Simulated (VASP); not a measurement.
An input for Quantum ESPRESSO's pw.x (written as the equivalent of a VASP run, and not itself run):

```
&CONTROL
  calculation = 'scf'
  pseudo_dir = './pseudo'
  outdir = './out'
  tprnfor = .true.
  tstress = .true.
/
&SYSTEM
  ibrav = 0
  nat = 2
  ntyp = 2
  ecutwfc = 84
  occupations = 'smearing'
  smearing = 'gaussian'
  degauss = 0.003675
  input_dft = 'pbe'
/
&ELECTRONS
  conv_thr = 7.3e-09
  electron_maxstep = 100
/
ATOMIC_SPECIES
  Zn 65.380 Zn.upf
  S 32.060 S.upf
CELL_PARAMETERS angstrom
     0.0000000    2.8021406    2.7205249
     2.7205249    0.0000000    2.7205249
     2.7205249    2.8021406    0.0000000
ATOMIC_POSITIONS crystal
  Zn   0.0000000  0.0000000  0.0000000
  S    0.2500000  0.2500000  0.2500000
K_POINTS automatic
  8 8 8 0 0 0
```

Problem. Translate this input to VASP (INCAR, KPOINTS, POSCAR, choice of POTCAR).

Solution. This is not unique; one that fits is 
### INCAR
```
SYSTEM = ZnS
PREC = Accurate; ENCUT = 480; LREAL = .False.
LASPH = .True.
EDIFF = 1E-7; NELM = 100; ALGO = Normal
LMAXMIX = 4
ISMEAR = 0; SIGMA = 0.05
GGA = PE
ISIF = 2
LWAVE = .False.; LCHARG = .False.
```

POSCAR:
```
ZnS
3.9055410
  0.0000000000   0.7174782247   0.6965808007
  0.6965808007   0.0000000000   0.6965808007
  0.6965808007   0.7174782247   0.0000000000
Zn S
1 1
Cartesian
  0.0000000000   0.0000000000   0.0000000000
  0.3482904003   0.3587391124   0.3482904003
```

### KPOINTS
```
kpoints
0
gamma
 8 8 8
0 0 0
```

POTCAR, in this order: Zn S (PBE.64 set). Program: vasp_std.

The two are equivalent in intent, not identical: the potentials are each code's own (VASP's PAW set, PseudoDojo norm-conserving files in pw.x), so ENCUT and ecutwfc are chosen apart and not converted; conv_thr bounds pw.x's estimated SCF error, while EDIFF bounds the energy change between steps.

The compound is ZnS in the zinc blende structure. This cell was strained or had an atom moved on purpose.
